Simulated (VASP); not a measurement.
These are PW91 GGA, VASP's PBE PAW potentials (set 64) (plane waves; VASP 6.6.1) values and carry that method's errors.

Input for VASP

File KPOINTS:
```
Regular mesh
0
Gamma
  9 9 9
0 0 0
```

**POSCAR**
```
Cu3Au
1.0
  3.7859875117   0.0000000000   0.0000000000
  0.0000000000   3.7859875117   0.0000000000
  0.0000000000   0.0000000000   3.7859875117
Cu Au
3 1
Cart
  0.0000000000   1.8929937559   1.8929937559
  1.8929937559   0.0000000000   1.8929937559
  1.8929937559   1.8929937559   0.0000000000
  0.0000000000   0.0000000000   0.0000000000
```

### INCAR
```
ENCUT=520   # plane-wave cut-off (eV)
SYSTEM=Cu3Au
PREC=Accurate
LORBIT=11   # lm-projected
NELM=100   # most electronic steps
GGA=91
LREAL=.FALSE.   # projection in real space or not
ISMEAR=-5
LCHARG=.TRUE.
EDIFF=1E-7   # SCF stop (eV)
LMAXMIX=6   # l cut-off of mixed one-centre charges
LASPH=.TRUE.   # aspherical one-centre terms
NEDOS=601   # DOS grid
ALGO=Normal
LWAVE=.FALSE.
ISIF=2
```

POTCAR, in this order: Cu Au (PBE.64 set). Program: vasp_std.

Output of the run:

File OSZICAR:
```
       N       E                     dE             d eps       ncg     rms          rms(c)
DAV:   1     0.353720388484E+03    0.35372E+03   -0.20828E+04  1892   0.272E+03
DAV:   2     0.174677994398E+02   -0.33625E+03   -0.32733E+03  1824   0.442E+02
DAV:   3    -0.161225611433E+02   -0.33590E+02   -0.32292E+02  2296   0.178E+02
DAV:   4    -0.172625845408E+02   -0.11400E+01   -0.11232E+01  2520   0.356E+01
DAV:   5    -0.172780213920E+02   -0.15437E-01   -0.14783E-01  2608   0.339E+00    0.149E+01
DAV:   6    -0.156762757082E+02    0.16017E+01   -0.25937E+01  2072   0.113E+02    0.707E+00
DAV:   7    -0.146704361477E+02    0.10058E+01   -0.65117E+00  2216   0.837E+01    0.445E+00
DAV:   8    -0.146528811037E+02    0.17555E-01   -0.42411E-01  2688   0.896E+00    0.293E+00
DAV:   9    -0.146527352338E+02    0.14587E-03   -0.27709E-01  2812   0.126E+01    0.184E+00
DAV:  10    -0.146266614540E+02    0.26074E-01   -0.13532E-01  2934   0.997E+00    0.149E-01
DAV:  11    -0.146276101802E+02   -0.94873E-03   -0.12998E-02  2586   0.130E+00    0.187E-01
DAV:  12    -0.146274031065E+02    0.20707E-03   -0.26318E-04  2522   0.185E-01    0.901E-02
DAV:  13    -0.146272610462E+02    0.14206E-03   -0.21482E-04  2772   0.165E-01    0.112E-02
DAV:  14    -0.146272576480E+02    0.33982E-05   -0.24750E-05  2034   0.551E-02    0.746E-03
DAV:  15    -0.146272559105E+02    0.17375E-05   -0.37944E-07  1728   0.862E-03    0.272E-03
DAV:  16    -0.146272579756E+02   -0.20651E-05   -0.68090E-08  1016   0.774E-03    0.881E-04
DAV:  17    -0.146272595543E+02   -0.15787E-05   -0.79667E-08  1044   0.508E-03    0.496E-04
DAV:  18    -0.146272596508E+02   -0.96418E-07   -0.62609E-08   998   0.276E-03
   1 F= -.14627260E+02 E0= -.14627260E+02  d E =0.000000E+00
```

**OUTCAR**
```
------------------------ aborting loop because EDIFF is reached ----------------------------------------
  FORCE on cell =-STRESS in cart. coord.  units (eV):
  Direction    XX          YY          ZZ          XY          YZ          ZX
  --------------------------------------------------------------------------------------
  Total        0.0148975      0.0148975      0.0148975      0.0000000     -0.0000000     -0.0000000
  in kB        0.4398330      0.4398330      0.4398330      0.0000000     -0.0000000     -0.0000000
  external PRESSURE =       0.4398330 kB  Pullay stress =       0.0000000 kB
  volume of cell :       54.27
      direct lattice vectors                 reciprocal lattice vectors
     3.785987512  0.000000000  0.000000000     0.264131880  0.000000000  0.000000000
     0.000000000  3.785987512  0.000000000     0.000000000  0.264131880  0.000000000
     0.000000000  0.000000000  3.785987512     0.000000000  0.000000000  0.264131880
  FREE ENERGIE OF THE ION-ELECTRON SYSTEM (eV)
  ---------------------------------------------------
  free  energy   TOTEN  =       -14.6272596508 eV

  energy  without entropy=      -14.6272596508  energy(sigma->0) =      -14.62725965

 total charge

# of ion       s       p       d       tot
------------------------------------------
    1        0.407   0.327   9.206   9.940
    2        0.407   0.327   9.206   9.940
    3        0.407   0.327   9.206   9.940
    4        0.639   0.451   8.662   9.753
--------------------------------------------------
tot          1.861   1.432  36.281  39.574
```
(Selected blocks of OUTCAR.)

For a metal the tetrahedron method with Blöchl corrections gives inexact stress and forces.

The compound is Cu3Au in the L1_2 structure. It was relaxed first.
